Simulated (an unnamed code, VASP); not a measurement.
**Hf4N (N/Hf(0001)) in two plane-wave programs**

Wanted: the spread between two codes on one cell, functional and k mesh. Of the first pair: The structure shown is the start of the unnamed-code relaxation below; VASP solves that cell, so the two are compared at the walk's first step.

Method: plane waves, with VASP 6.6.1 beside it; PBE, in the unnamed code.

## Step 1: Set-up

The cell holds 5 atoms: 4 Hf and 1 N. Cell: a = 3.200 Å, b = 3.200 Å, c = 27.284 Å, α = 90.0°, β = 90.0°, γ = 60.0°. Vacuum lies along c.

## Step 2: unnamed code: relaxation, PBE

The unnamed code runs on its default PAW (the set named soft_2) files.

The two programs are compared at the cell with which this relaxation starts, whose forces are those of its first step.

input.yaml

```yaml
crystal:
  lattice:
    - [3.2, 0.0, 0.0]
    - [1.6, 2.7712812921, 0.0]
    - [0.0, 0.0, 27.2842316575]
  atoms:
    - { symbol: Hf, position: [0.6666666667, 0.6666666667, 0.3298608556] }
    - { symbol: Hf, position: [0.0, 0.0, 0.4226323887] }
    - { symbol: Hf, position: [0.6666666667, 0.6666666667, 0.5193772081] }
    - { symbol: Hf, position: [0.0, 0.0, 0.6065853916] }
    - { symbol: "N", position: [0.3333333333, 0.3333333333, 0.6701391444] }
kpoints:
  mp_grid: { grid: [12, 12, 1] }
hamiltonian:
  xc: pbe
scf:
  occupations: { method: fermi_dirac, width: 0.1 }
  convergence: { dr2_threshold: 1.0e-08 }
efield:
  axis: 3
  dipole_correction: true
  ramp_position: 0.97
  ramp_width: 0.06
relax:
  f_tol: 0.02
  max_steps: 60
  constraints: [{ sites: [0, 1] }]
output:
  write_potential: true
  write_density: true
  volumetric_format: npy
```

On the command line:

```sh
> dft run input.yaml --threads 4 --pin off --max-ram 16384MiB --backend cpu --events-out ev --progress --plain --runs-dir out
```

Numbers of over 12 decimals in the logs are rounded to 6 here.

What it wrote:

```text
Engine: dft, aarch64-unknown-linux-gnu
Pseudopotentials: kind: paw
Pseudopotential: Hf, paw, valence charge 26, recommended cutoff 420 eV (normal), Hf.paw
Pseudopotential: N, paw, valence charge 5, recommended cutoff 420 eV (normal), N.paw
Functional definition: PBE
  parameter kappa = 0.804
  parameter beta = 0.066725
  exchange = pbe_x(kappa = kappa, mu = beta*pi^2/3)
  correlation = pbe_c(beta = beta)
Crystal: 5 atoms, lattice volume = 241.959 Å³
Basis set: ecut = 420 eV, 4795 PW (Γ), exchange–correlation on 48×48×384 points (8 copies of the dense FFT grid, shifted against one another)
Bands: 66, of which v1, the nominal top of the filled ones, is band 55 counted from 1 (54 counted from 0)
Symmetry: 6 space group operations
Space group: P3m1 (ITA 156), of the structure as read, at distance tolerance 6.2e-5 Å
k-points: 19 of 144 (time reversal used)
Non-local potential: Hf, projectors of the file, l = 0: 3, l = 1: 2, l = 2: 2, l = 3: 3
Non-local potential: N, projectors of the file, l = 0: 2, l = 1: 2, l = 2: 1
PAW form: soft (Blöchl's): semilocal exchange-correlation on the pseudo side does not see the compensation charge
PAW one-centre angular grid: Hf, 590 points (default); XC on 64 Gauss nodes
PAW one-centre angular grid: N, 110 points (default); XC on 64 Gauss nodes
Initial density: superposition of atomic densities (neutral atoms: chi_scale 0, normalization atom), corrected by the library's trained network
Initial wavefunctions: pseudopotential atomic-orbital guess
Functional: x = pbe(κ = 0.804, μ = 0.219515), c = pbe(β = 0.066725)
SCF iter   1: F=—  HF=-63265.888107 eV  |F-HF|=—  |Δ(HF+E_count)|=         —  Δρ=1.29e-2  dr2=4.40e0  ethr=1.77e-3  p=-0.207 e·Å  D=-1.55e-1 V/Å  ΔV_dip=4.22 eV  dr2_dipole=7.74e-1  V_vac-E_F(+/−)=8.59/4.37 eV  ⟨swp⟩=6.5  Hψ=4455  notcnv=0  defer=4
efield: sawtooth ramp at fractional position 0.9700 (set: `efield.ramp_position`, or a place that a band, a saddle search or an elastic batch's reference lends), width 0.0600; the density the first Hamiltonian is built on has a dipole p = -0.207 e·Å; the dipole correction subtracts the counter field D = -1.55e-1 V/Å, which shifts the + side's vacuum level by +4.22 eV against the − side's; the planar-averaged density in the ramp window peaks in size at 2.6e-5 e/Å³
preconditioner: auto → LDOS  [metal: Δε(μ)=0.026 eV  Ē_g=16.673 eV  σ=0.100 eV  W_gap=0.06  n_scr=62 (ndim 8)  ℏωp=24.0 eV  f_vac=0.551  D(μ)=7.71/eV (n_scr^D=62)  β→1.0]
SCF iter   2: F=—  HF=-63265.800965 eV  |F-HF|=—  |Δ(HF+E_count)|=   8.71e-2  Δρ=4.78e-3  dr2=6.46e-2  ethr=1.77e-3  p=-0.179 e·Å  D=-1.34e-1 V/Å  ΔV_dip=3.66 eV  dr2_dipole=4.16e-3  V_vac-E_F(+/−)=8.01/4.35 eV  ⟨swp⟩=2.0  Hψ=1904  notcnv=0  defer=10
SCF iter   3: F=—  HF=-63265.799929 eV  |F-HF|=—  |Δ(HF+E_count)|=   1.04e-3  Δρ=1.53e-3  dr2=2.26e-2  ethr=5.92e-5  p=-0.180 e·Å  D=-1.35e-1 V/Å  ΔV_dip=3.67 eV  dr2_dipole=3.79e-3  V_vac-E_F(+/−)=8.04/4.36 eV  ⟨swp⟩=2.3  Hψ=2140  notcnv=0  defer=11
SCF iter   4: F=—  HF=-63265.799265 eV  |F-HF|=—  |Δ(HF+E_count)|=   6.63e-4  Δρ=3.67e-4  dr2=2.13e-3  ethr=2.07e-5  p=-0.178 e·Å  D=-1.33e-1 V/Å  ΔV_dip=3.62 eV  dr2_dipole=1.42e-4  V_vac-E_F(+/−)=7.98/4.36 eV  ⟨swp⟩=1.7  Hψ=1283  notcnv=0  defer=11
SCF iter   5: F=—  HF=-63265.799368 eV  |F-HF|=—  |Δ(HF+E_count)|=   1.02e-4  Δρ=1.09e-4  dr2=2.71e-5  ethr=1.96e-6  p=-0.176 e·Å  D=-1.32e-1 V/Å  ΔV_dip=3.59 eV  dr2_dipole=4.22e-6  V_vac-E_F(+/−)=7.95/4.36 eV  ⟨swp⟩=2.0  Hψ=1451  notcnv=0  defer=11
SCF iter   6: F=—  HF=-63265.799385 eV  |F-HF|=—  |Δ(HF+E_count)|=   1.74e-5  Δρ=4.33e-5  dr2=2.45e-5  ethr=2.48e-8  p=-0.176 e·Å  D=-1.31e-1 V/Å  ΔV_dip=3.59 eV  dr2_dipole=8.28e-6  V_vac-E_F(+/−)=7.95/4.36 eV  ⟨swp⟩=2.6  Hψ=2584  notcnv=0  defer=11
SCF iter   7: F=—  HF=-63265.799387 eV  |F-HF|=—  |Δ(HF+E_count)|=   1.61e-6  Δρ=2.13e-5  dr2=4.12e-6  ethr=2.25e-8  p=-0.176 e·Å  D=-1.31e-1 V/Å  ΔV_dip=3.58 eV  dr2_dipole=5.59e-7  V_vac-E_F(+/−)=7.94/4.36 eV  ⟨swp⟩=2.0  Hψ=1614  notcnv=0  defer=11
SCF iter   8: F=—  HF=-63265.799377 eV  |F-HF|=—  |Δ(HF+E_count)|=   9.91e-6  Δρ=7.64e-6  dr2=3.02e-7  ethr=3.78e-9  p=-0.176 e·Å  D=-1.31e-1 V/Å  ΔV_dip=3.58 eV  dr2_dipole=2.63e-8  V_vac-E_F(+/−)=7.94/4.36 eV  ⟨swp⟩=2.1  Hψ=1857  notcnv=0  defer=11
SCF iter   9: F=—  HF=-63265.799377 eV  |F-HF|=—  |Δ(HF+E_count)|=   1.84e-7  Δρ=2.70e-6  dr2=8.37e-8  ethr=2.77e-10  p=-0.176 e·Å  D=-1.31e-1 V/Å  ΔV_dip=3.58 eV  dr2_dipole=2.28e-8  V_vac-E_F(+/−)=7.94/4.36 eV  ⟨swp⟩=2.2  Hψ=2219  notcnv=0  defer=11
SCF iter  10: F=-63265.799377 eV  HF=-63265.799377 eV  |F-HF|=1.45e-8  |Δ(HF+E_count)|=   6.87e-8  Δρ=9.91e-7  dr2=5.11e-9  ethr=9.17e-12  p=-0.175 e·Å  D=-1.31e-1 V/Å  ΔV_dip=3.58 eV  dr2_dipole=1.98e-9  V_vac-E_F(+/−)=7.94/4.36 eV  ⟨swp⟩=9.7  Hψ=11522  notcnv=0
SCF 1 converged in 10 iterations: F = -63265.799377 eV  dr2 = 5.11e-9
[...]
preconditioner: auto → LDOS  [metal: Δε(μ)=0.012 eV  Ē_g=17.019 eV  σ=0.100 eV  W_gap=0.03  n_scr=62 (ndim 8)  ℏωp=24.0 eV  f_vac=0.563  D(μ)=4.91/eV (n_scr^D=16)  β→1.0]
SCF iter   2: F=—  HF=-63270.141300 eV  |F-HF|=—  |Δ(HF+E_count)|=   9.26e-5  Δρ=2.13e-4  dr2=4.44e-4  ethr=2.23e-6  p=-0.050 e·Å  D=-3.78e-2 V/Å  ΔV_dip=1.03 eV  dr2_dipole=2.20e-6  V_vac-E_F(+/−)=5.42/4.39 eV  ⟨swp⟩=2.0  Hψ=1608  notcnv=0  defer=19
SCF iter   3: F=—  HF=-63270.141240 eV  |F-HF|=—  |Δ(HF+E_count)|=   6.07e-5  Δρ=9.02e-5  dr2=5.73e-5  ethr=4.08e-7  p=-0.052 e·Å  D=-3.88e-2 V/Å  ΔV_dip=1.06 eV  dr2_dipole=2.76e-7  V_vac-E_F(+/−)=5.45/4.39 eV  ⟨swp⟩=2.0  Hψ=2138  notcnv=0  defer=19
SCF iter   4: F=—  HF=-63270.141225 eV  |F-HF|=—  |Δ(HF+E_count)|=   1.50e-5  Δρ=1.68e-5  dr2=1.67e-6  ethr=5.26e-8  p=-0.052 e·Å  D=-3.86e-2 V/Å  ΔV_dip=1.05 eV  dr2_dipole=8.35e-8  V_vac-E_F(+/−)=5.45/4.39 eV  ⟨swp⟩=2.1  Hψ=2116  notcnv=0  defer=19
SCF iter   5: F=—  HF=-63270.141223 eV  |F-HF|=—  |Δ(HF+E_count)|=   1.54e-6  Δρ=7.80e-6  dr2=1.78e-7  ethr=1.53e-9  p=-0.052 e·Å  D=-3.86e-2 V/Å  ΔV_dip=1.05 eV  dr2_dipole=5.87e-10  V_vac-E_F(+/−)=5.44/4.39 eV  ⟨swp⟩=2.7  Hψ=2148  notcnv=0  defer=19
SCF iter   6: F=—  HF=-63270.141223 eV  |F-HF|=—  |Δ(HF+E_count)|=   4.03e-8  Δρ=2.30e-6  dr2=1.87e-8  ethr=1.63e-10  p=-0.052 e·Å  D=-3.86e-2 V/Å  ΔV_dip=1.05 eV  dr2_dipole=3.17e-9  V_vac-E_F(+/−)=5.44/4.39 eV  ⟨swp⟩=2.0  Hψ=1982  notcnv=0  defer=19
SCF iter   7: F=-63270.141223 eV  HF=-63270.141223 eV  |F-HF|=7.70e-9  |Δ(HF+E_count)|=   2.49e-8  Δρ=9.35e-7  dr2=4.50e-9  ethr=9.17e-12  p=-0.052 e·Å  D=-3.86e-2 V/Å  ΔV_dip=1.05 eV  dr2_dipole=4.99e-10  V_vac-E_F(+/−)=5.44/4.39 eV  ⟨swp⟩=10.4  Hψ=9568  notcnv=0
SCF 7 converged in 7 iterations: F = -63270.141223 eV  dr2 = 4.50e-9
relax step   7: F+E_penalty+E_count = -63270.14122328 eV  Δ(F+E_penalty+E_count) = -2.418e-4 eV  max|allowed force component| = 5.695e-3 eV/Å  Δτ_max = 0.0061 Å  (7 SCF iters, accepted)
NSCF: frozen V_eff on 19 k-points
the band table was solved once a step of the walk had ended and its energy, with any forces and stress, was formed, with the checks that follow a solve (5691 applications of the Hamiltonian). They found nothing against the state; the energy, forces and stress were not computed again (output.eigenvalues in the input reference)
WARN: The output density's exchange-correlation potential varies sharply where the density is thin. Do not read a vacuum level from v_tot or v_xc, or from such a field of the output density. On a cell that repeats whose density bears no net charge and no dipole along the vacuum's axis use v_es (v_loc + v_h of the components); under efield.dipole_correction with no amplitude use v_es + v_field, which holds any externa [...]
SCF converged after 7 iterations
Free energy (F): -63270.141223 eV
Harris-Foulkes:  -63270.141223 eV  (|F-HF|=7.70e-9)
Internal energy: -63269.981804 eV  (E = F + TS)
E sigma→0 (E₀):  -63270.061514 eV
Entropy (-TS):   -0.159419 eV (-31.884 meV/atom)
Fermi energy:    4.650125 eV
Dipole field:    D = -0.038592 V/Å  (p = -0.051603 e·Å, saw-weighted, corrected)
Work function:   Φ+ = 5.4447 eV   Φ− = 4.3918 eV
Levels:          The Fermi level and band energies are counted from a zero that moves with the ramp; work functions are not
--- Per-component energies (eV) ---
  E_band       = -1450.036625
  E_kinetic    = 1827.205867
  E_local      = -226169.301275  (includes V_loc(G=0)·N_el)
  E_nonlocal   = -4929.851458
  E_hartree    = 111648.368574
  E_xc         = -1259.513470
  E_vxc        = -1139.667196  (∫ρ·V_xc dr)
  E_paw        = -27839.326327  (= ΣΔE_a)
  E_vpaw       = 5667.111772  (= ΣTr[D̂ρ^β])
  E_aug_tail   = 0.000092  (compensation charges beyond the density's cutoff)
  E_efield     = 0.000996  (sawtooth field / dipole correction)
  E_vefield    = -2.287725  (∫n·V_field dr)
  E_ewald      = 83452.435196
  E_smearing   = -0.159419  (= −TS)
  E_closure    = -0.000000  (closes the sum)
  Σ components = -63270.141223   (vs F -63270.141223, Δ=0.00e0)
--- Forces (eV/Å), atoms counted from 1 ---
  atom   1  Hf     0.00000000    -0.00000000     0.44059623
  atom   2  Hf    -0.00000000     0.00000000    -0.44447931
  atom   3  Hf     0.00000000    -0.00000000     0.00284290
  atom   4  Hf     0.00000000    -0.00000000     0.00569516
  atom   5  N     -0.00000000     0.00000000    -0.00464555
  max |Σ_I F_I| component: 9.43e-6 eV/Å
--- Band table (eV; the first three rows and the last of 19) ---
  k-point 0: bands = [... 51 lower, 3.2412, 4.6634, 5.1757, 5.8213, 5.8478, 5.8478, 5.9593, 5.9593, ... 7 higher]
  k-point 1: bands = [... 51 lower, 3.3388, 4.6604, 4.9556, 5.5080, 5.8123, 5.8827, 6.0233, 6.1090, ... 7 higher]
  k-point 2: bands = [... 51 lower, 3.4702, 4.4114, 4.6446, 4.9507, 5.4898, 5.7817, 6.2413, 6.4267, ... 7 higher]
  k-point 18: bands = [... 51 lower, 3.2885, 3.6438, 4.2743, 4.5194, 4.6314, 4.6794, 4.8494, 5.1248, ... 7 higher]
--- Relaxed structure (7 steps of the walk, 7 accepted, 0 SCFs on fresh bases) ---
  F+E_penalty+E_count = -63270.14122328 eV   max|allowed force component| = 5.695e-3 eV/Å
  atoms:
    - { symbol: Hf, position: [0.666667, 0.666667, 0.329861] }
    - { symbol: Hf, position: [-1.8503717077624465e-17, -1.8503717077624474e-17, 0.422632] }
    - { symbol: Hf, position: [0.666667, 0.666667, 0.513910] }
    - { symbol: Hf, position: [-4.53959950261875e-18, -1.850371707762447e-17, 0.621337] }
    - { symbol: N, position: [0.333333, 0.333333, 0.648834] }
```

It took 55 s on 4 threads of Arm Neoverse V1, shared host; peak memory 0.74 GiB.

## Step 3: VASP: single point, PBE, start cell, pair 1

The same cell, functional, mesh and smearing now go to VASP, with its own data sets.

Lines of VASP's logs that name or quote its potential files are left out.

INCAR

```
SYSTEM = Hf4N
PREC = Accurate
ENCUT = 520
EDIFF = 1E-06
NELM = 120
ISMEAR = -1
SIGMA = 0.1
LREAL = .FALSE.
ALGO = Normal
GGA = PE
NBANDS = 28
LASPH = .TRUE.
LORBIT = 11
LWAVE = .FALSE.
LCHARG = .FALSE.
ISIF = 2
LDIPOL = .TRUE.
IDIPOL = 3
DIPOL = 0.5 0.5 0.512
LVHAR = .TRUE.
GGA_COMPAT = .FALSE.
NELMDL = -8
KPAR = 4
```

POSCAR

```
Hf4N
1.0
    3.2000000000      0.0000000000      0.0000000000
    1.6000000000      2.7712812921      0.0000000000
    0.0000000000      0.0000000000     27.2842316575
Hf N
4 1
Direct
    0.6666667443      0.6666665112      0.3298608556
    0.0000000777      0.9999998446      0.4226323887
    0.6666667443      0.6666665112      0.5193772058
    0.0000000777      0.9999998446      0.6065853790
    0.3333334110      0.3333331779      0.6701391569
```

KPOINTS

```
Automatic mesh
0
Gamma
12 12 1
0 0 0
```

Potentials, in the order of the species: Hf_pv and N (PBE family, release 64).

On the command line:

```sh
> mpirun -np 4 vasp_std
```

What it wrote:

```text
[banner, memory and clock lines left out]
running    4 mpi-ranks, on    1 nodes
 distrk:  each k-point on    1 cores,    4 groups
 distr:  one band on    1 cores,    1 groups

 POSCAR found type information on POSCAR HfN
 POSCAR found :  2 types and       5 ions
 LDA part: xc-table for (Slater+PW92), standard interpolation
 POSCAR, INCAR and KPOINTS ok, starting setup
 FFT: planning ... GRIDC
 FFT: planning ... GRID_SOFT
 FFT: planning ... GRID
 WAVECAR not read
 entering main loop
       N       E                     dE             d eps       ncg     rms          rms(c)
DAV:   1     0.181332917658E+03    0.18133E+03   -0.24420E+04  1440   0.133E+03
DAV:   2    -0.322041056179E+02   -0.21354E+03   -0.20787E+03  1332   0.294E+02
DAV:   3    -0.493438843720E+02   -0.17140E+02   -0.16384E+02  1340   0.592E+01
DAV:   4    -0.502338287564E+02   -0.88994E+00   -0.88000E+00  1544   0.126E+01
DAV:   5    -0.502559476783E+02   -0.22119E-01   -0.22028E-01  1480   0.184E+00
DAV:   6    -0.502566141786E+02   -0.66650E-03   -0.66558E-03  1600   0.308E-01
DAV:   7    -0.502566364508E+02   -0.22272E-04   -0.22260E-04  1500   0.498E-02
DAV:   8    -0.502566376249E+02   -0.11741E-05   -0.11742E-05  1456   0.105E-02    0.868E+01
DAV:   9    -0.221509014058E+03   -0.17125E+03   -0.14946E+03  1588   0.120E+02    0.133E+02
DAV:  10    -0.571333573694E+02    0.16438E+03   -0.17262E+03  1796   0.587E+01    0.628E+01
DAV:  11    -0.681957790309E+02   -0.11062E+02   -0.71857E+02  1680   0.648E+01    0.536E+01
DAV:  12    -0.682464541700E+02   -0.50675E-01   -0.13074E+02  1516   0.382E+01    0.635E+01
DAV:  13    -0.530306142467E+02    0.15216E+02   -0.90042E+01  1512   0.171E+01    0.325E+01
DAV:  14    -0.486194514486E+02    0.44112E+01   -0.12575E+01  1444   0.120E+01    0.298E+01
[...]
DAV:  54    -0.444468047656E+02   -0.93211E-05   -0.18450E-05  1368   0.187E-02    0.323E-02
DAV:  55    -0.444468072392E+02   -0.24736E-05   -0.11297E-06   700   0.669E-03    0.307E-02
DAV:  56    -0.444468144975E+02   -0.72583E-05   -0.32319E-06   944   0.103E-02    0.319E-02
DAV:  57    -0.444468172996E+02   -0.28020E-05   -0.11721E-06   660   0.615E-03    0.208E-02
DAV:  58    -0.444468206558E+02   -0.33563E-05   -0.19267E-06   712   0.504E-03    0.139E-02
DAV:  59    -0.444468229271E+02   -0.22713E-05   -0.39230E-07   620   0.358E-03    0.115E-02
DAV:  60    -0.444468255179E+02   -0.25908E-05   -0.56637E-07   648   0.607E-03    0.772E-03
DAV:  61    -0.444468261905E+02   -0.67255E-06   -0.31881E-07   592   0.351E-03
   1 F= -.44446826E+02 E0= -.44320844E+02  d E =-.251963E+00
```

OUTCAR, selected parts (step 3):

```text
ion  position               nearest neighbor table
   1  0.667  0.667  0.330-   2 3.13   2 3.13   2 3.13
   2  0.000  1.000  0.423-   1 3.13   1 3.13   1 3.13   3 3.22   3 3.22   3 3.22
   3  0.667  0.667  0.519-   4 3.01   4 3.01   4 3.01   2 3.22   2 3.22   2 3.22
   4  0.000  1.000  0.607-   5 2.53   5 2.53   5 2.53   3 3.01   3 3.01   3 3.01
   5  0.333  0.333  0.670-   4 2.53   4 2.53   4 2.53

  LATTYP: Found a hexagonal cell.
 ALAT       =     3.2000000000
 C/A-ratio  =     8.5263223930

 Subroutine GETGRP returns: Found  6 space group operations
 (whereof  6 operations were pure point group operations)

The static configuration has the point symmetry C_3v.

 Found     19 irreducible k-points:

   k-points           NKPTS =     19   k-points in BZ     NKDIM =     19   number of bands    NBANDS=     28

   dimension x,y,z NGX =    24 NGY =   24 NGZ =  210
   dimension x,y,z NGXF=    48 NGYF=   48 NGZF=  420

   ENCUT  =  520.0 eV  38.22 Ry    6.18 a.u.   5.95  5.95 50.73*2*pi/ulx,y,z

   NELECT =      45.0000    total number of electrons

 k-points in reciprocal lattice and weights: Automatic mesh
   0.00000000  0.00000000  0.00000000       0.007
   0.08333333  0.00000000  0.00000000       0.042
   0.16666667 -0.00000000  0.00000000       0.042
   0.25000000  0.00000000  0.00000000       0.042
   0.33333333 -0.00000000  0.00000000       0.042
   0.41666667  0.00000000  0.00000000       0.042
   0.50000000  0.00000000  0.00000000       0.021
   0.16666667  0.08333333  0.00000000       0.042
   0.25000000  0.08333333  0.00000000       0.083
[...]
-0.41666667  0.25000000  0.00000000       0.083
  -0.33333333  0.33333333  0.00000000       0.014

 dipolmoment           0.000000      0.000000      0.175886 electrons x Angstroem

 average (electrostatic) potential at core
       1 -44.5450       2 -44.1706       3 -43.8611       4 -43.9887       5 -70.1708

 E-fermi :  -1.8537

 k-point     1 :       0.0000    0.0000    0.0000
  band No.  band energies     occupation
    ...
     17      -5.4909      2.00000
     18      -1.9784      1.55340
     19      -1.8879      1.16936
     20      -1.7884      0.68426
     21      -1.7884      0.68426
     22      -1.5577      0.09848
     23      -1.0594      0.00071
     24      -0.6453      0.00001
     25      -0.6453      0.00001
     26      -0.5810      0.00001
    ...

 k-point     2 :       0.0833    0.0000    0.0000
  band No.  band energies     occupation
    ...
     16      -6.0264      2.00000
     17      -5.2939      2.00000
     18      -2.2960      1.97628
     19      -2.0497      1.75300
     20      -1.7632      0.57573
     21      -1.7354      0.46898
     22      -1.6313      0.19522
     23      -1.1279      0.00141
     24      -0.9037      0.00015
     25      -0.7656      0.00004
    ...

 k-point     3 :       0.1667   -0.0000    0.0000
  band No.  band energies     occupation
    ...
     17      -4.7599      2.00000
     18      -2.8340      1.99989
     19      -2.3715      1.98878
     20      -2.1135      1.86146
     21      -1.8333      0.89824
     22      -1.7431      0.49718
     23      -1.5442      0.08657
     24      -1.2314      0.00396
     25      -1.0243      0.00050
     26      -0.6359      0.00001
    ...

  Total       -2.3250393     -2.3250393     -8.6332251      0.0000000     -0.0000000      0.0000000
  in kB      -15.3956691    -15.3956691    -57.1664642      0.0000000     -0.0000000      0.0000000
  external PRESSURE =     -29.3192675 kB  Pullay stress =       0.0000000 kB

  energy-cutoff  :      520.00
  volume of cell :      241.96
      direct lattice vectors                 reciprocal lattice vectors
     3.200000000  0.000000000  0.000000000     0.312500000 -0.180421959  0.000000000
     1.600000000  2.771281292  0.000000000     0.000000000  0.360843918  0.000000000
     0.000000000  0.000000000 27.284231658     0.000000000  0.000000000  0.036651206

 POSITION                                       TOTAL-FORCE (eV/Angst)
 -----------------------------------------------------------------------------------
      3.20000      1.84752      9.00000         0.000000      0.000000      0.724361
      1.60000      2.77128     11.53120         0.000000     -0.000000     -0.664051
      3.20000      1.84752     14.17081        -0.000000      0.000000     -0.808799
      1.60000      2.77128     16.55022         0.000000     -0.000000      5.597740
      1.60000      0.92376     18.28423        -0.000000      0.000000     -4.849252
 -----------------------------------------------------------------------------------
    total drift:                                0.000000      0.000782     -0.000641

  FREE ENERGIE OF THE ION-ELECTRON SYSTEM (eV)
  ---------------------------------------------------
  free  energy   TOTEN  =       -44.4468261905 eV

  energy  without entropy=      -44.1948627177  energy(sigma->0) =      -44.32084445

 vacuum level on the upper side and lower side of the slab         6.098         2.509

 total charge
# of ion       s       p       d       tot
------------------------------------------
    1        0.408   6.264   1.485   8.156
    2        0.388   6.375   1.514   8.277
    3        0.397   6.406   1.571   8.374
    4        0.361   6.380   1.483   8.224
    5        1.339   2.017   0.000   3.356
--------------------------------------------------
tot          2.893  27.442   6.053  36.387

[... 3 further parts left out ...]
```

## Step 4: Comparison

Known differences besides the potentials themselves: the data sets hold 109 valence electrons in the unnamed code (on its default PAW (the set named soft_2) files) and 45 in VASP; the cutoff is 420 eV in the unnamed code and 520 eV in VASP. Total energies have different zeros and are not compared.

Forces (eV/Å; atoms numbered as in POSCAR):

| atom | unnamed code x, y, z | VASP x, y, z |
| --- | --- | --- |
| Hf1 | 0.000, 0.000, 0.686 | 0.000, 0.000, 0.724 |
| Hf2 | 0.000, 0.000, -0.642 | 0.000, 0.000, -0.664 |
| Hf3 | 0.000, 0.000, -0.829 | 0.000, 0.000, -0.809 |
| Hf4 | 0.000, 0.000, 5.623 | 0.000, 0.000, 5.598 |
| N5 | 0.000, 0.000, -4.838 | 0.000, 0.000, -4.849 |

The forces differ by 14 meV/Å r.m.s., which is 0.7 % of the r.m.s. force of 1.940 eV/Å (both taken over all components). Where the cell holds vacuum, a pressure given here is an average over it and none of the material.

[end of part 1 of 2]

[Lines on the potential files, build, host, timing and source positions are cut from VASP's logs without a mark.]

[Logs are printed without paths, hosts, clocks, repeated set-up lines and the standing remarks that a program may print on its own settings, such as how far it seeks lower states.]

[Hosts, paths, dates, database ids (printed as entryN), source tags and the programs' standing remarks are cut or masked in the printed files.]

[VASP runs that did not converge can be left out without a line of their own.]
